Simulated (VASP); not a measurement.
ZnO (space group F-43m): the measured cell of entry 1537875 of the Crystallography Open Database is

ZnO has the cubic space group F-43m (No. 216), the zinc blende structure, Pearson symbol cF8. Conventional cell: a = b = c = 4.629 Å, α = β = γ = 90.00°. O on 4d is coordinated by 4 Zn at 2.004 Å (tetrahedral). Zn on 4a is coordinated by 4 O at 2.004 Å (tetrahedral). (Neighbours: up to the widest gap in distance over summed covalent radii, below 1.35, at either atom; cation-cation and far metal-metal contacts left out.)
(The calculation used a cell of 2 atoms; values per cell refer to that cell.)

Computed with PBEsol GGA, VASP's PBE PAW potentials (set 64) (plane waves; VASP). Numerical set-up: 520 eV cut-off, 11×11×11 Γ-centred mesh, tetrahedra with Blöchl corrections, potentials O Zn.

The calculation is for a static lattice at zero pressure; the measurement, whose temperature isn't given here, holds thermal and zero-point expansion. The entry's conditions were not checked, so it may have been measured under pressure.

How far does the relaxed conventional cell lie from the measured one?

```json
[
 {"": "a (Å)", "measured": "4.629", "computed": "4.559", "difference": "-1.5 %"},
 {"": "V (Å³/atom)", "measured": "12.40", "computed": "11.84", "difference": "-4.5 %"}
]
```

The structure comes from a measured ZnO entry (F-43m) of the Crystallography Open Database, whose conditions weren't checked. It was relaxed first. Symmetry was kept, so distortions that lower it aren't found.
